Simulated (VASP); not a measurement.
# NaAuO3 (Cmmm) in VASP: single point with r2SCAN

Aim: the single point of NaAuO3 with r2SCAN.

Everything below comes from runs of VASP 6.6.1. Logs are shortened: lines on timing, memory, paths and dates and some standing lists are left out, and cuts for length are marked.

## Step 1: The cell of the first run

The structure is orthorhombic, space group Cmmm (No. 65). Conventional cell: a = 5.124 Å, b = 5.677 Å, c = 3.609 Å, α = 90.00°, β = 90.00°, γ = 90.00°. Within 2.4 Å of Na (site symmetry mmm) lie 6 O at 1.80 to 1.91 Å. Au (site symmetry mmm) has 12 O at 2.56 to 2.84 Å and 8 Na at 3.13 to 3.36 Å within 3.4 Å. O (site symmetry mmm) has 2 Na at 1.80 Å within 2.4 Å. O (site symmetry 2/m) has 2 Na at 1.91 Å and 6 O at 2.56 to 2.63 Å and 4 Au at 2.63 Å within 2.7 Å.

## Step 2: Single point, r2SCAN

File POSCAR:

```
NaAuO3
1.0
    2.5621580000      2.8384250000      0.0000000000
    2.5621580000     -2.8384250000      0.0000000000
    0.0000000000      0.0000000000     -3.6093000000
Na Au O
1 1 3
Direct
    0.0000000000      0.0000000000      0.0000000000
    0.5000000000      0.5000000000      0.5000000000
    0.0000000000      0.0000000000      0.5000000000
    0.5000000000      0.0000000000      0.0000000000
    0.0000000000      0.5000000000      0.0000000000
```

File INCAR.step1:

```
SYSTEM = NaAuO3
ALGO = Normal
EDIFF = 1E-4
ENCUT = 520
GGA = PE
ISMEAR = -1
ISYM = 0
LASPH = .TRUE.
LCHARG = .FALSE.
LREAL = .FALSE.
LWAVE = .TRUE.
NBANDS = 26
NELM = 100
PREC = Accurate
SIGMA = 0.1
```

File INCAR.step2:

```
SYSTEM = NaAuO3
ALGO = Normal
EDIFF = 1E-6
ENCUT = 520
ISIF = 2
ISMEAR = -1
ISTART = 1
ISYM = 0
LASPH = .TRUE.
LCHARG = .FALSE.
LMIXTAU = .TRUE.
LREAL = .FALSE.
LWAVE = .FALSE.
METAGGA = R2SCAN
NBANDS = 26
NELM = 100
PREC = Accurate
SIGMA = 0.1
```

File KPOINTS:

```
k-points
0
G
  5 5 5
  0 0 0
```

Potentials or basis: VASP PAW PBE potentials, release 64 (Na_pv, Au, O).

On the command line:

```bash
cat potpaw_PBE.64/Na_pv/POTCAR potpaw_PBE.64/Au/POTCAR potpaw_PBE.64/O/POTCAR > POTCAR
cp INCAR.step1 INCAR
mpirun -np 1 vasp_std > vasp.out
cp INCAR.step2 INCAR
mpirun -np 1 vasp_std > vasp.out
```

OUTCAR:

```text
SYSTEM = NaAuO3
   EDIFF = 1E-6
   ENCUT = 520
   ISIF = 2
   ISMEAR = -1
   ISTART = 1
   ISYM = 0
   LASPH = .TRUE.
   LREAL = .FALSE.
   METAGGA = R2SCAN
   NELM = 100
   PREC = Accurate

 ion  position               nearest neighbor table
   1  0.000  0.000  0.000-   3 1.80   3 1.80   5 1.91   4 1.91   5 1.91   4 1.91   2 3.13   2 3.13
                             2 3.13   2 3.13
   2  0.500  0.500  0.500-   3 2.56   3 2.56   5 2.63   4 2.63   5 2.63   4 2.63   4 2.63   5 2.63
                             5 2.63   4 2.63   1 3.13   1 3.13   1 3.13   1 3.13
   3  0.000  0.000  0.500-   1 1.80   1 1.80   2 2.56   2 2.56
   4  0.500  0.000  0.000-   1 1.91   1 1.91   2 2.63   2 2.63   2 2.63   2 2.63
   5  0.000  0.500  0.000-   1 1.91   1 1.91   2 2.63   2 2.63   2 2.63   2 2.63

IMPORTANT INFORMATION: All symmetrisations will be switched off!
NOSYMM: (Re-)initialisation of all symmetry stuff for point group C_1.

----------------------------------------------------------------------------------------

                                     Primitive cell

  volume of cell :      52.4972

  direct lattice vectors                    reciprocal lattice vectors
     2.562158000  2.838425000  0.000000000     0.195147996  0.176154029  0.000000000
     2.562158000 -2.838425000  0.000000000     0.195147996 -0.176154029  0.000000000
     0.000000000  0.000000000 -3.609300000     0.000000000  0.000000000 -0.277062034

  length of vectors
     3.823782172  3.823782172  3.609300000     0.262893481  0.262893481  0.277062034

  position of ions in fractional coordinates (direct lattice)
     0.000000000  0.000000000  0.000000000
     0.500000000  0.500000000  0.500000000
     0.000000000  0.000000000  0.500000000
     0.500000000  0.000000000  0.000000000
     0.000000000  0.500000000  0.000000000

  ion indices of the primitive-cell ions
   primitive index   ion index
                 1           1
                 2           2
                 3           3
                 4           4
                 5           5

----------------------------------------------------------------------------------------

 KPOINTS: k-points

Automatic generation of k-mesh.
 Grid dimensions read from file:
 generate k-points for:    5    5    5

 Generating k-lattice:

  Cartesian coordinates                     Fractional coordinates (reciprocal lattice)
     0.039029599  0.035230806  0.000000000     0.200000000  0.000000000  0.000000000
     0.039029599 -0.035230806  0.000000000     0.000000000  0.200000000  0.000000000
     0.000000000  0.000000000 -0.055412407     0.000000000  0.000000000  0.200000000

  Length of vectors
     0.052578696  0.052578696  0.055412407

  Shift w.r.t. Gamma in fractional coordinates (k-lattice)
     0.000000000  0.000000000  0.000000000

 Subroutine IBZKPT returns following result:
 ===========================================

 Found     63 irreducible k-points:

 Following reciprocal coordinates:
            Coordinates               Weight
  0.000000  0.000000  0.000000      1.000000
  0.200000  0.000000  0.000000      2.000000
  0.000000  0.200000  0.000000      2.000000
  0.400000  0.000000  0.000000      2.000000
  0.000000  0.400000  0.000000      2.000000
  0.200000  0.200000  0.000000      2.000000
[... 16 lines left out ...]
  0.200000  0.200000  0.200000      2.000000
 -0.200000 -0.200000  0.200000      2.000000
 [... further k-points ...]
   k-points           NKPTS =     63   k-points in BZ     NKDIM =     63   number of bands    NBANDS=     26
   number of dos      NEDOS =    301   number of ions     NIONS =      5
   total plane-waves  NPLWV =  21952
   dimension x,y,z NGX =    28 NGY =   28 NGZ =   28
   dimension x,y,z NGXF=    56 NGYF=   56 NGZF=   56
   ions per type =               1   1   3
   NGX,Y,Z   is equivalent  to a cutoff of  12.17, 12.17, 12.90 a.u.
   NGXF,Y,Z  is equivalent  to a cutoff of  24.35, 24.35, 25.79 a.u.
 SYSTEM =  NaAuO3
   PREC   = accura    normal or accurate (medium, high low for compatibility)
   ISTART =      1    job   : 0-new  1-cont  2-samecut
   ICHARG =      0    charge: 1-file 2-atom 10-const
   ISPIN  =      1    spin polarized calculation?
   LNONCOLLINEAR =      F non collinear calculations
   LSORBIT =      F    spin-orbit coupling
   LASPH  =      T    aspherical Exc in radial PAW
   ENCUT  =  520.0 eV  38.22 Ry    6.18 a.u.   7.11  7.11  6.71*2*pi/ulx,y,z
   NELM   =    100;   NELMIN=  2; NELMDL=  0     # of ELM steps
   EDIFF  = 0.1E-05   stopping-criterion for ELM
   LREAL  =      F    real-space projection
   EDIFFG = 0.1E-04   stopping-criterion for IOM
   NSW    =      0    number of steps for IOM
   IBRION =     -1    ionic relax: 0-MD 1-quasi-New 2-CG
   NFREE  =      0    steps in history (QN), initial steepest desc. (CG)
   ISIF   =      2    stress and relaxation
   ISYM   =      0    0-nonsym 1-usesym 2-fastsym
   POTIM  = 0.5000    time-step for ionic-motion
   TEBEG  =    0.0;   TEEND  =   0.0 temperature during run
   PSTRESS=    0.0 pullay stress
   NELECT =      36.0000    total number of electrons
   NUPDOWN=      -1.0000    fix difference up-down
   EMIN   =  10.00;   EMAX   =-10.00  energy-range for DOS
   EFERMI =   0.00;   METHOD = LEGACY
   ISMEAR =    -1;   SIGMA  =   0.10  broadening in eV -4-tet -1-fermi 0-gaus
   EFERMI_NEDOS =   21; number of points for ismear=-14 and -15
   IALGO  =     38    algorithm
   IMIX   =      4    mixing-type and parameters
     AMIX     =   0.40;   BMIX     =  1.00
     AMIX_MAG =   1.60;   BMIX_MAG =  1.00
  volume/ion in A,a.u.               =      10.50        70.85
  Fermi-wavevector in a.u.,A,eV,Ry     =   1.443655  2.728113 28.356462  2.084141
  Thomas-Fermi vector in A             =   2.562039
   LORBIT       =      0    0 simple, 1 ext, 2 COOP (PROOUT), +10 PAW based schemes
   METAGGA = R2SCAN    functional components
   LHFCALC =     F    Hartree Fock is set to
   AEXX    =    0.0000 exact exchange contribution
   IVDW    =     0    specifies the selected vdW correction
   LEPSILON=     F    determine dielectric tensor
   LRPA    =     F    only Hartree local field effects (RPA)
 non-spin polarized calculation
  energy-cutoff  :      520.00
  volume of cell :       52.50
 maximum number of plane-waves:      1428
   NGX = 15   NGY = 15   NGZ = 13

 number of electron      35.9999985 magnetization

 Free energy of the ion-electron system (eV)
  ---------------------------------------------------
  ext. energy  EPLUGINS =         0.00000000
  ---------------------------------------------------
  free energy    TOTEN  =       -65.71703812 eV

  energy without entropy =      -65.46716493  energy(sigma->0) =      -65.59210152

 E-fermi :   3.0614     XC(G=0): -12.4166

 val. band max:        3.0531452690   @ k =   0.2000   0.2000   0.0000
 cond. band min:       3.0714794440   @ k =   0.4000   0.4000   0.0000
 fundamental gap:      0.0183341750
 Fermi energy:         3.0613805921

 k-point     1 :       0.0000    0.0000    0.0000
  band No.  band energies     occupation
      1     -16.5521      2.00000
      2     -16.3570      2.00000
      3     -16.3356      2.00000
      4     -15.6237      2.00000
      5     -13.9432      2.00000
      6     -13.8565      2.00000
[... 18 lines left out ...]
     25      18.5897      0.00000
     26      18.9528      0.00000

 k-point     2 :       0.2000    0.0000    0.0000
  band No.  band energies     occupation
      1     -16.7738      2.00000
      2     -16.5495      2.00000
      3     -16.3427      2.00000
      4     -15.2859      2.00000
      5     -13.8634      2.00000
      6     -13.6905      2.00000
[... 18 lines left out ...]
     25      19.2069      0.00000
     26      20.5735      0.00000

 k-point     3 :       0.0000    0.2000    0.0000
  band No.  band energies     occupation
      1     -16.7738      2.00000
      2     -16.5495      2.00000
      3     -16.3427      2.00000
      4     -15.2859      2.00000
      5     -13.8634      2.00000
      6     -13.6904      2.00000
[... 18 lines left out ...]
     25      19.2069      0.00000
     26      20.5735      0.00000

 k-point     4 :       0.4000    0.0000    0.0000
  band No.  band energies     occupation
      1     -17.1778      2.00000
      2     -16.5453      2.00000
      3     -16.3387      2.00000
      4     -15.0213      2.00000
      5     -13.8258      2.00000
      6     -13.3311      2.00000
[... 18 lines left out ...]
     25      20.2685      0.00000
     26      21.2298      0.00000

 k-point     5 :       0.0000    0.4000    0.0000
  band No.  band energies     occupation
      1     -17.1778      2.00000
      2     -16.5453      2.00000
      3     -16.3387      2.00000
      4     -15.0213      2.00000
      5     -13.8258      2.00000
      6     -13.3310      2.00000
[... 18 lines left out ...]
     25      20.2685      0.00000
     26      21.2299      0.00000

 k-point     6 :       0.2000    0.2000    0.0000
  band No.  band energies     occupation
      1     -16.7616      2.00000
      2     -16.7384      2.00000
      3     -16.5470      2.00000
      4     -14.9462      2.00000
      5     -13.6935      2.00000
      6     -13.6549      2.00000
[... 427 lines left out ...]
 k-point    21 :       0.0000    0.4000   -0.2000
  band No.  band energies     occupation
      1     -17.1664      2.00000
      2     -17.0773      2.00000
      3     -16.3325      2.00000
      4     -14.6595      2.00000
      5     -13.4586      2.00000
      6     -13.2826      2.00000
[... 18 lines left out ...]
     25      20.8189      0.00000
     26      21.5609      0.00000

 k-point    22 :       0.0000   -0.4000   -0.2000
  band No.  band energies     occupation
      1     -17.1664      2.00000
      2     -17.0773      2.00000
      3     -16.3325      2.00000
      4     -14.6595      2.00000
      5     -13.4586      2.00000
      6     -13.2826      2.00000
[... 18 lines left out ...]
     25      20.8189      0.00000
     26      21.5609      0.00000

 k-point    23 :       0.2000    0.2000    0.2000
  band No.  band energies     occupation
      1     -17.1087      2.00000
      2     -16.7291      2.00000
      3     -16.7151      2.00000
      4     -14.5153      2.00000
      5     -13.6388      2.00000
      6     -13.3718      2.00000
[... 18 lines left out ...]
     25      20.5944      0.00000
     26      21.3913      0.00000

 k-point    24 :      -0.2000   -0.2000    0.2000
  band No.  band energies     occupation
      1     -17.1087      2.00000
      2     -16.7291      2.00000
      3     -16.7151      2.00000
      4     -14.5153      2.00000
      5     -13.6388      2.00000
      6     -13.3718      2.00000
[... 18 lines left out ...]
     25      20.5944      0.00000
     26      21.3913      0.00000

 [... further k-points ...]
[... 5 lines left out ...]
  --------------------------------------------------------------------------------------
  -------------------------------------------------------------------------------------
  Total        3.3396634      8.6340330     11.6440160     -0.0000490      0.0000001      0.0000001
  in kB      101.9241210    263.5044641    355.3669759     -0.0014942      0.0000022      0.0000024
  external PRESSURE =     240.2651870 kB  Pullay stress =       0.0000000 kB

 VOLUME and BASIS-vectors are now :
 -----------------------------------------------------------------------------
  energy-cutoff  :      520.00
  volume of cell :       52.50
      direct lattice vectors                 reciprocal lattice vectors
     2.562158000  2.838425000  0.000000000     0.195147996  0.176154029  0.000000000
     2.562158000 -2.838425000  0.000000000     0.195147996 -0.176154029  0.000000000
     0.000000000  0.000000000 -3.609300000     0.000000000  0.000000000 -0.277062034

 POSITION                                       TOTAL-FORCE (eV/Angst)
 -----------------------------------------------------------------------------------
      0.00000      0.00000      0.00000        -0.000000      0.000000      0.000000
      2.56216      0.00000     -1.80465        -0.000000     -0.000000     -0.000000
      0.00000      0.00000     -1.80465        -0.000000     -0.000000     -0.000000
      1.28108      1.41921      0.00000         0.000000      0.000000      0.000000
      1.28108     -1.41921      0.00000         0.000001     -0.000000     -0.000000
 -----------------------------------------------------------------------------------
    total drift:                               -0.000000     -0.000000     -0.000000

  FREE ENERGIE OF THE ION-ELECTRON SYSTEM (eV)
  ---------------------------------------------------
  free  energy   TOTEN  =       -65.7170381199 eV

  energy  without entropy=      -65.4671649301  energy(sigma->0) =      -65.59210152
```

It took 5 min on 1 thread of AMD EPYC 7R13 (Zen 3), shared host; peak memory 0.19 GiB.

What came out:

* Free energy: -65.7170 eV
* Pressure: 24.0 GPa
* Band gap on the k mesh: zero (bands 18 and 19 overlap by 0.26 eV)

Stress tensor (GPa, compression positive):
```
10.19  0.00  0.00
 0.00 26.35  0.00
 0.00  0.00 35.54
```

Caveat: the PAW data sets were made with another functional, which shifts forces and pressure a little; spin-orbit coupling is left out, which moves the levels of the heavy elements.
